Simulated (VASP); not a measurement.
# Which magnetic order does La2Fe2S2O3 take?

Wanted: the lowest of several collinear orders of La2Fe2S2O3. The start is a computed cell from the Materials Project.

Calculated with VASP 6.6.1; PBE, DFT+U (Fe d 4.5 eV), spin-polarised, from parallel moments; plane waves and PAW (La, Fe, S, O), in the first sound run; inputs show where later runs differ.

### 1. The starting structure

The structure is tetragonal, space group I4/mmm (No. 139). Conventional cell: a = 4.048 Å, b = 4.048 Å, c = 18.184 Å, α = 90.00°, β = 90.00°, γ = 90.00°. Nearest to La lie 5 O at 2.37 to 3.31 Å and 4 S at 3.27 Å. Nearest to Fe lie 2 O at 2.02 Å and 4 S at 2.66 Å. Nearest to S lie 4 Fe at 2.66 Å and 4 La at 3.27 Å. O has 4 La at 2.37 Å nearest. O has 4 Fe at 2.02 Å nearest. Farther neighbours and most contacts between anions are not listed.

Coordinates:

```xyz
9
Lattice="-2.0239 2.0239 9.0922 2.0239 -2.0239 9.0922 2.0239 2.0239 -9.0922" Properties=species:S:1:pos:R:3 pbc="T T T"
La    0.0000    0.0000    3.3060
La    0.0000    0.0000   14.8785
Fe    0.0000    2.0239    0.0000
Fe    2.0239    0.0000    0.0000
S     0.0000    0.0000    7.3632
S     0.0000    0.0000   10.8213
O     0.0000    2.0239    4.5461
O     2.0239    0.0000    4.5461
O     0.0000    0.0000    0.0000
```

### 2. Magnetic order, 9 atoms, start order ferro

Each run starts from other signs of the moments at the same geometry and cutoff; gentle mixing helps it keep them. Any wave vector in a name is a fraction of the reciprocal vectors of the first cell as typed.

Input file INCAR:

```
SYSTEM = La2Fe2S2O3
PREC = Normal
ENCUT = 480
EDIFF = 1E-06
NELM = 150
ISMEAR = -1
SIGMA = 0.05
LREAL = .FALSE.
ALGO = Normal
GGA = PE
NBANDS = 43
ISPIN = 2
MAGMOM = 0 0 4 4 0 0 0 0 0
LDAU = .TRUE.
LDAUTYPE = 2
LDAUL = -1 2 -1 -1
LDAUU = 0 4.5 0 0
LDAUJ = 0 0 0 0
LDAUPRINT = 1
LASPH = .TRUE.
LMAXMIX = 6
AMIX = 0.2
BMIX = 1E-04
AMIX_MAG = 0.8
BMIX_MAG = 1E-04
LORBIT = 11
LWAVE = .FALSE.
LCHARG = .TRUE.
KPAR = 4
```

Input file POSCAR:

```
La2Fe2S2O3
1.0
   -2.0238770000      2.0238770000      9.0922220000
    2.0238770000     -2.0238770000      9.0922220000
    2.0238770000      2.0238770000     -9.0922220000
La Fe S O
2 2 2 3
Direct
    0.1818010000      0.1818010000      0.0000000000
    0.8181990000      0.8181990000      0.0000000000
    0.5000000000      0.0000000000      0.5000000000
    0.0000000000      0.5000000000      0.5000000000
    0.4049150000      0.4049150000      0.0000000000
    0.5950850000      0.5950850000      0.0000000000
    0.7500000000      0.2500000000      0.5000000000
    0.2500000000      0.7500000000      0.5000000000
    0.0000000000      0.0000000000      0.0000000000
```

Input file KPOINTS:

```
Automatic mesh
0
Gamma
8 8 8
0 0 0
```

Potentials, in the order of the species: La, Fe, S and O (PBE family, release 64).

Launch:

```sh
mpirun -np 4 vasp_std
```

What it wrote:

```text
[banner, memory and clock lines left out]
running    4 mpi-ranks, on    1 nodes
 distrk:  each k-point on    1 cores,    4 groups
 distr:  one band on    1 cores,    1 groups

 POSCAR found type information on POSCAR LaFeS O
 POSCAR found :  4 types and       9 ions
 LDA part: xc-table for (Slater+PW92), standard interpolation
 POSCAR, INCAR and KPOINTS ok, starting setup
 FFT: planning ... GRIDC
 FFT: planning ... GRID_SOFT
 FFT: planning ... GRID
 WAVECAR not read
 entering main loop
       N       E                     dE             d eps       ncg     rms          rms(c)
DAV:   1     0.752763062228E+03    0.75276E+03   -0.25380E+04 10260   0.212E+03
DAV:   2     0.169671976538E+03   -0.58309E+03   -0.55232E+03 11604   0.422E+02
DAV:   3    -0.324853207090E+02   -0.20216E+03   -0.19610E+03 15687   0.226E+02
DAV:   4    -0.713718356347E+02   -0.38887E+02   -0.37652E+02 18068   0.102E+02
DAV:   5    -0.764146690933E+02   -0.50428E+01   -0.48335E+01 18394   0.361E+01    0.313E+01
DAV:   6    -0.695398976654E+02    0.68748E+01   -0.29304E+02 17592   0.971E+01    0.568E+01
DAV:   7    -0.631177035523E+02    0.64222E+01   -0.76211E+01 16730   0.936E+01    0.204E+01
DAV:   8    -0.632782437931E+02   -0.16054E+00   -0.16235E+01 18616   0.268E+01    0.146E+01
DAV:   9    -0.636802274887E+02   -0.40198E+00   -0.13017E+01 18312   0.258E+01    0.119E+01
DAV:  10    -0.642849126660E+02   -0.60469E+00   -0.23838E+00 18248   0.978E+00    0.103E+01
DAV:  11    -0.643896407499E+02   -0.10473E+00   -0.18381E+00 17368   0.877E+00    0.514E+00
DAV:  12    -0.643895949427E+02    0.45807E-04   -0.25605E-01 14496   0.634E+00    0.317E+00
DAV:  13    -0.642900450026E+02    0.99550E-01   -0.43748E-01 16792   0.765E+00    0.136E+00
DAV:  14    -0.643195659524E+02   -0.29521E-01   -0.18839E-01 17176   0.295E+00    0.894E-01
DAV:  15    -0.643196606175E+02   -0.94665E-04   -0.42482E-02 17792   0.208E+00    0.612E-01
DAV:  16    -0.643301341315E+02   -0.10474E-01   -0.43204E-02 18048   0.135E+00    0.519E-01
DAV:  17    -0.643287945816E+02    0.13395E-02   -0.26466E-02 18099   0.133E+00    0.228E-01
DAV:  18    -0.643298531263E+02   -0.10585E-02   -0.24093E-03 16616   0.371E-01    0.136E-01
DAV:  19    -0.643300165809E+02   -0.16345E-03   -0.12172E-03 17130   0.241E-01    0.892E-02
DAV:  20    -0.643300909401E+02   -0.74359E-04   -0.57467E-04 17296   0.149E-01    0.671E-02
DAV:  21    -0.643300719149E+02    0.19025E-04   -0.42455E-04 17023   0.227E-01    0.388E-02
DAV:  22    -0.643300801330E+02   -0.82182E-05   -0.12388E-04 16928   0.781E-02    0.204E-02
DAV:  23    -0.643300790585E+02    0.10745E-05   -0.18398E-05 15662   0.472E-02    0.140E-02
DAV:  24    -0.643300788170E+02    0.24154E-06   -0.11507E-05 16728   0.195E-02    0.995E-03
DAV:  25    -0.643300799827E+02   -0.11657E-05   -0.11010E-05 14683   0.237E-02    0.631E-03
DAV:  26    -0.643300812518E+02   -0.12691E-05   -0.41988E-06 11472   0.157E-02    0.443E-03
DAV:  27    -0.643300817725E+02   -0.52069E-06   -0.15440E-06  8959   0.111E-02
   1 F= -.64330082E+02 E0= -.64330082E+02  d E =-.657055E-07  mag=     8.0001
```

Elapsed: 16 min, on 4 MPI ranks of Intel Xeon Platinum 8175M at 2.50GHz (Skylake/Cascade Lake), shared host; peak memory 3.8 GiB.

The logs omit lines about the potential files and the build; timing stands in the text.

OUTCAR, selected parts (step 2):

```text
ion  position               nearest neighbor table
   1  0.182  0.182  0.000-   7 2.37   8 2.37   7 2.37   8 2.37
   2  0.818  0.818  0.000-   7 2.37   8 2.37   7 2.37   8 2.37
   3  0.500  0.000  0.500-   9 2.02   9 2.02   5 2.66   6 2.66   5 2.66   6 2.66   4 2.86   4 2.86
                             4 2.86   4 2.86
   4  0.000  0.500  0.500-   9 2.02   9 2.02   6 2.66   5 2.66   5 2.66   6 2.66   3 2.86   3 2.86
                             3 2.86   3 2.86
   5  0.405  0.405  0.000-   4 2.66   3 2.66   3 2.66   4 2.66
   6  0.595  0.595  0.000-   3 2.66   4 2.66   3 2.66   4 2.66
   7  0.750  0.250  0.500-   1 2.37   2 2.37   2 2.37   1 2.37
   8  0.250  0.750  0.500-   1 2.37   2 2.37   2 2.37   1 2.37
   9  0.000  0.000  0.000-   3 2.02   4 2.02   4 2.02   3 2.02

  LATTYP: Found a body centered tetragonal cell.
 ALAT       =     4.0477540000
 C/A-ratio  =     4.4924775567

 Subroutine GETGRP returns: Found 16 space group operations
 (whereof 16 operations were pure point group operations)

The static configuration has the point symmetry D_4h.

 Found     59 irreducible k-points:

   k-points           NKPTS =     59   k-points in BZ     NKDIM =     59   number of bands    NBANDS=     43

   dimension x,y,z NGX =    54 NGY =   54 NGZ =   54
   dimension x,y,z NGXF=   108 NGYF=  108 NGZF=  108

   ENCUT  =  480.0 eV  35.28 Ry    5.94 a.u.  17.03 17.03 17.03*2*pi/ulx,y,z

   NELECT =      68.0000    total number of electrons

 k-points in reciprocal lattice and weights: Automatic mesh
   0.00000000  0.00000000  0.00000000       0.002
   0.12500000  0.00000000  0.00000000       0.016
   0.25000000  0.00000000  0.00000000       0.016
   0.37500000  0.00000000  0.00000000       0.016
   0.50000000  0.00000000  0.00000000       0.008
   0.12500000  0.12500000  0.00000000       0.016
   0.25000000  0.12500000  0.00000000       0.031
   0.37500000  0.12500000  0.00000000       0.031
   0.50000000  0.12500000  0.00000000       0.031
[...]
-0.37500000 -0.37500000  0.37500000       0.004
   0.50000000  0.50000000  0.50000000       0.002

atom =   3  type =  2  l = 2

 onsite density matrix

spin component  1

  0.9712  0.0000  0.0000 -0.0000  0.0000
  0.0000  0.9701  0.0000 -0.0000 -0.0000
  0.0000  0.0000  0.9635 -0.0000  0.0280
 -0.0000 -0.0000 -0.0000  0.9814 -0.0000
  0.0000 -0.0000  0.0280 -0.0000  1.0041

spin component  2

  0.0430  0.0000 -0.0000 -0.0000  0.0000
  0.0000  0.0374  0.0000  0.0000  0.0000
 -0.0000  0.0000  0.7370  0.0000 -0.3226
 -0.0000  0.0000  0.0000  0.0790  0.0000
  0.0000  0.0000 -0.3226  0.0000  0.3363

 occupancies and eigenvectors

  o =  0.0374  v =  0.0000  0.0000  0.0000  0.0000  0.0000  0.0000 -1.0000  0.0000  0.0000 -0.0000      0.0000  0.0000  0.0000  0.0000  0.0000  0.0000  0.0000  0.0000  0.0000  0.0000
  o =  0.0430  v =  0.0000  0.0000  0.0000  0.0000  0.0000  1.0000  0.0000  0.0000  0.0000  0.0000      0.0000  0.0000  0.0000  0.0000  0.0000  0.0000  0.0000  0.0000  0.0000  0.0000
  o =  0.0790  v =  0.0000  0.0000  0.0000  0.0000  0.0000  0.0000 -0.0000  0.0000 -1.0000  0.0000      0.0000  0.0000  0.0000  0.0000  0.0000  0.0000  0.0000  0.0000  0.0000  0.0000
  o =  0.1569  v =  0.0000  0.0000  0.0000  0.0000  0.0000  0.0000 -0.0000  0.4860  0.0000  0.8740      0.0000  0.0000  0.0000  0.0000  0.0000  0.0000  0.0000  0.0000  0.0000  0.0000
  o =  0.9163  v =  0.0000  0.0000  0.0000  0.0000  0.0000  0.0000  0.0000 -0.8740 -0.0000  0.4860      0.0000  0.0000  0.0000  0.0000  0.0000  0.0000  0.0000  0.0000  0.0000  0.0000
  o =  0.9492  v =  0.0000  0.0000  0.8906 -0.0000 -0.4548  0.0000  0.0000  0.0000  0.0000  0.0000      0.0000  0.0000  0.0000  0.0000  0.0000  0.0000  0.0000  0.0000  0.0000  0.0000
  o =  0.9701  v =  0.0000 -1.0000  0.0000 -0.0000  0.0000  0.0000  0.0000  0.0000  0.0000  0.0000      0.0000  0.0000  0.0000  0.0000  0.0000  0.0000  0.0000  0.0000  0.0000  0.0000
  o =  0.9712  v =  1.0000  0.0000  0.0000  0.0000  0.0000  0.0000  0.0000  0.0000  0.0000  0.0000      0.0000  0.0000  0.0000  0.0000  0.0000  0.0000  0.0000  0.0000  0.0000  0.0000
  o =  0.9814  v =  0.0000  0.0000 -0.0000 -1.0000 -0.0000  0.0000  0.0000  0.0000  0.0000  0.0000      0.0000  0.0000  0.0000  0.0000  0.0000  0.0000  0.0000  0.0000  0.0000  0.0000
  o =  1.0185  v =  0.0000  0.0000  0.4548 -0.0000  0.8906  0.0000  0.0000  0.0000  0.0000  0.0000      0.0000  0.0000  0.0000  0.0000  0.0000  0.0000  0.0000  0.0000  0.0000  0.0000

atom =   4  type =  2  l = 2

 onsite density matrix

spin component  1

  0.9712 -0.0000  0.0000  0.0000 -0.0000
 -0.0000  0.9814 -0.0000 -0.0000  0.0000
  0.0000 -0.0000  0.9635 -0.0000 -0.0280
  0.0000 -0.0000 -0.0000  0.9701  0.0000
 -0.0000  0.0000 -0.0280  0.0000  1.0041

spin component  2

  0.0430 -0.0000  0.0000 -0.0000  0.0000
 -0.0000  0.0790 -0.0000  0.0000 -0.0000
  0.0000 -0.0000  0.7370  0.0000  0.3226
 -0.0000  0.0000  0.0000  0.0374 -0.0000
  0.0000 -0.0000  0.3226 -0.0000  0.3363

 occupancies and eigenvectors

  o =  0.0374  v =  0.0000  0.0000  0.0000  0.0000  0.0000  0.0000 -0.0000 -0.0000  1.0000  0.0000      0.0000  0.0000  0.0000  0.0000  0.0000  0.0000  0.0000  0.0000  0.0000  0.0000
  o =  0.0430  v =  0.0000  0.0000  0.0000  0.0000  0.0000  1.0000  0.0000  0.0000  0.0000  0.0000      0.0000  0.0000  0.0000  0.0000  0.0000  0.0000  0.0000  0.0000  0.0000  0.0000
  o =  0.0790  v =  0.0000  0.0000  0.0000  0.0000  0.0000  0.0000  1.0000 -0.0000  0.0000  0.0000      0.0000  0.0000  0.0000  0.0000  0.0000  0.0000  0.0000  0.0000  0.0000  0.0000
  o =  0.1569  v =  0.0000  0.0000  0.0000  0.0000  0.0000  0.0000  0.0000  0.4860  0.0000 -0.8740      0.0000  0.0000  0.0000  0.0000  0.0000  0.0000  0.0000  0.0000  0.0000  0.0000
  o =  0.9163  v =  0.0000  0.0000  0.0000  0.0000  0.0000  0.0000 -0.0000 -0.8740 -0.0000 -0.4860      0.0000  0.0000  0.0000  0.0000  0.0000  0.0000  0.0000  0.0000  0.0000  0.0000
  o =  0.9492  v =  0.0000  0.0000  0.8906 -0.0000  0.4548  0.0000  0.0000  0.0000  0.0000  0.0000      0.0000  0.0000  0.0000  0.0000  0.0000  0.0000  0.0000  0.0000  0.0000  0.0000
  o =  0.9701  v =  0.0000  0.0000 -0.0000 -1.0000 -0.0000  0.0000  0.0000  0.0000  0.0000  0.0000      0.0000  0.0000  0.0000  0.0000  0.0000  0.0000  0.0000  0.0000  0.0000  0.0000
  o =  0.9712  v =  1.0000  0.0000  0.0000  0.0000  0.0000  0.0000  0.0000  0.0000  0.0000  0.0000      0.0000  0.0000  0.0000  0.0000  0.0000  0.0000  0.0000  0.0000  0.0000  0.0000
  o =  0.9814  v =  0.0000  1.0000 -0.0000  0.0000 -0.0000  0.0000  0.0000  0.0000  0.0000  0.0000      0.0000  0.0000  0.0000  0.0000  0.0000  0.0000  0.0000  0.0000  0.0000  0.0000
  o =  1.0185  v =  0.0000  0.0000 -0.4548 -0.0000  0.8906  0.0000  0.0000  0.0000  0.0000  0.0000      0.0000  0.0000  0.0000  0.0000  0.0000  0.0000  0.0000  0.0000  0.0000  0.0000

 average (electrostatic) potential at core
       1 -96.2499       2 -96.2499       3 -43.4706       4 -43.4706       5 -84.3200
       6 -84.3200       7 -67.9744       8 -67.9744       9 -69.1472

 E-fermi :   6.5626

 spin component 1
 k-point     1 :       0.0000    0.0000    0.0000
  band No.  band energies     occupation
    ...
     34       5.0539      1.00000
     35       5.0539      1.00000
     36       5.4741      1.00000
     37       5.5070      1.00000
     38       5.5070      1.00000
     39       8.6749      0.00000
     40       9.0786      0.00000
     41       9.3194      0.00000
     42       9.8147      0.00000
     43      10.0058      0.00000

 k-point     2 :       0.1250    0.0000    0.0000
  band No.  band energies     occupation
    ...
     34       4.7107      1.00000
     35       4.9831      1.00000
     36       5.1177      1.00000
     37       5.4718      1.00000
     38       5.5804      1.00000
     39       8.9343      0.00000
     40       9.2272      0.00000
     41       9.7124      0.00000
     42       9.8486      0.00000
     43       9.9522      0.00000

 k-point     3 :       0.2500    0.0000    0.0000
  band No.  band energies     occupation
    ...
     34       4.6542      1.00000
     35       4.7971      1.00000
     36       5.0534      1.00000
     37       5.4064      1.00000
     38       5.5372      1.00000
     39       9.3271      0.00000
     40       9.4220      0.00000
     41       9.7946      0.00000
     42       9.8706      0.00000
     43       9.9191      0.00000

 k-point     4 :       0.3750    0.0000    0.0000
  band No.  band energies     occupation
    ...
     34       4.5294      1.00000
     35       4.5862      1.00000
     36       5.3557      1.00000
     37       5.3593      1.00000
     38       5.4421      1.00000
     39       9.2896      0.00000
     40       9.4993      0.00000
     41       9.6641      0.00000
     42       9.8493      0.00000
     43       9.9480      0.00000

 k-point     5 :       0.5000    0.0000    0.0000
  band No.  band energies     occupation
    ...
     34       4.4876      1.00000
     35       4.6188      1.00000
     36       5.3435      1.00000
     37       5.3644      1.00000
     38       5.3882      1.00000
     39       9.2293      0.00000
     40       9.4545      0.00000
     41       9.6445      0.00000
     42       9.8556      0.00000
     43       9.9935      0.00000

 k-point     6 :       0.1250    0.1250    0.0000
  band No.  band energies     occupation
    ...
     34       4.5773      1.00000
     35       4.9693      1.00000
     36       5.0795      1.00000
     37       5.2072      1.00000
     38       5.6567      1.00000
     39       9.1530      0.00000
     40       9.4545      0.00000
     41       9.7143      0.00000
     42       9.9225      0.00000
     43       9.9490      0.00000

  Total        1.6322889      1.6322889      0.0301077      0.0000000     -0.0000000      0.0000000
  in kB       17.5553444     17.5553444      0.3238102      0.0000000     -0.0000000      0.0000000
  external PRESSURE =      11.8114996 kB  Pullay stress =       0.0000000 kB

  energy-cutoff  :      480.00
  volume of cell :      148.97
      direct lattice vectors                 reciprocal lattice vectors
    -2.023877000  2.023877000  9.092222000     0.000000000  0.247050587  0.054992058
     2.023877000 -2.023877000  9.092222000     0.247050587  0.000000000  0.054992058
     2.023877000  2.023877000 -9.092222000     0.247050587  0.247050587  0.000000000

 POSITION                                       TOTAL-FORCE (eV/Angst)
 -----------------------------------------------------------------------------------
      0.00000      0.00000      3.30595        -0.000000     -0.000000      0.050170
      0.00000      0.00000     14.87849         0.000000      0.000000     -0.050170
      0.00000      2.02388      0.00000         0.000000      0.000000      0.000000
      2.02388      0.00000      0.00000         0.000000      0.000000      0.000000
      0.00000      0.00000      7.36315        -0.000000     -0.000000      0.137214
      0.00000      0.00000     10.82129        -0.000000     -0.000000     -0.137214
      0.00000      2.02388      4.54611         0.000000      0.000000      0.000000
      2.02388      0.00000      4.54611         0.000000      0.000000      0.000000
      0.00000      0.00000      0.00000         0.000000      0.000000      0.000000
 -----------------------------------------------------------------------------------
    total drift:                                0.000000     -0.000000      0.000000

  FREE ENERGIE OF THE ION-ELECTRON SYSTEM (eV)
  ---------------------------------------------------
  free  energy   TOTEN  =       -64.3300817725 eV

  energy  without entropy=      -64.3300817068  energy(sigma->0) =      -64.33008174

 total charge
# of ion       s       p       d       f       tot
--------------------------------------------------
    1        2.017   5.680   0.637   0.236   8.570
    2        2.017   5.680   0.637   0.236   8.570
    3        0.313   0.367   6.101   0.000   6.780
    4        0.313   0.367   6.101   0.000   6.780
    5        1.323   2.418   0.000   0.000   3.741
    6        1.323   2.418   0.000   0.000   3.741
    7        1.574   3.468   0.000   0.000   5.042
    8        1.574   3.468   0.000   0.000   5.042
    9        1.561   3.487   0.000   0.000   5.048
--------------------------------------------------
tot         12.015  27.352  13.475   0.473  53.315

 magnetization (x)
# of ion       s       p       d       f       tot
--------------------------------------------------
    1        0.001   0.002   0.007   0.004   0.014
    2        0.001   0.002   0.007   0.004   0.014
    3        0.028   0.020   3.652   0.000   3.700
    4        0.028   0.020   3.652   0.000   3.700
    5        0.012   0.080   0.000   0.000   0.092
    6        0.012   0.080   0.000   0.000   0.092
    7        0.000   0.005   0.000   0.000   0.005
    8        0.000   0.005   0.000   0.000   0.005
    9        0.015   0.149   0.000   0.000   0.164
--------------------------------------------------
tot          0.096   0.363   7.319   0.008   7.787

[... 6 further parts left out ...]
```

The magnetic state follows from one typed start and may not be the lowest. The gap is read on the k-mesh alone, so it is an upper bound where the band edges lie off the mesh.

This step gave:

* electronic cycles: 27
* electrons: 68
* free energy (TOTEN): -64.3301 eV
* Fermi energy: 6.563 eV
* moment of the cell, from the last line of the log: 8.000 μB
* metallic: no
* gap on the k-mesh: 1.356 eV
* least direct gap on the k-mesh: 1.471 eV

Spin moment in the PAW sphere by atom:

| atom | spin moment in the PAW sphere (μB) |
| --- | --- |
| La1 | 0.01 |
| La2 | 0.01 |
| Fe3 | 3.70 |
| Fe4 | 3.70 |
| S5 | 0.09 |
| S6 | 0.09 |
| O7 | 0.01 |
| O8 | 0.01 |
| O9 | 0.16 |

Force by atom:

| atom | x (eV/Å) | y (eV/Å) | z (eV/Å) | size |
| --- | --- | --- | --- | --- |
| La1 | 0.000 | 0.000 | 0.050 | 0.050 |
| La2 | 0.000 | 0.000 | -0.050 | 0.050 |
| Fe3 | 0.000 | 0.000 | 0.000 | 0.000 |
| Fe4 | 0.000 | 0.000 | 0.000 | 0.000 |
| S5 | 0.000 | 0.000 | 0.137 | 0.137 |
| S6 | 0.000 | 0.000 | -0.137 | 0.137 |
| O7 | 0.000 | 0.000 | 0.000 | 0.000 |
| O8 | 0.000 | 0.000 | 0.000 | 0.000 |
| O9 | 0.000 | 0.000 | 0.000 | 0.000 |

[end of part 1 of 3]

[Lines on the potential files, build, host, timing and source positions are cut from VASP's logs without a mark.]

[Logs are printed without paths, hosts, clocks, repeated set-up lines and the standing remarks that a program may print on its own settings, such as how far it seeks lower states.]

[Hosts, paths, dates, database ids (printed as entryN), source tags and the programs' standing remarks are cut or masked in the printed files.]

[Runs that stopped without an error message from VASP are left out.]

[In band tables of VASP the shares of atoms and orbitals are scaled to a sum of 1 inside the atoms' spheres.]
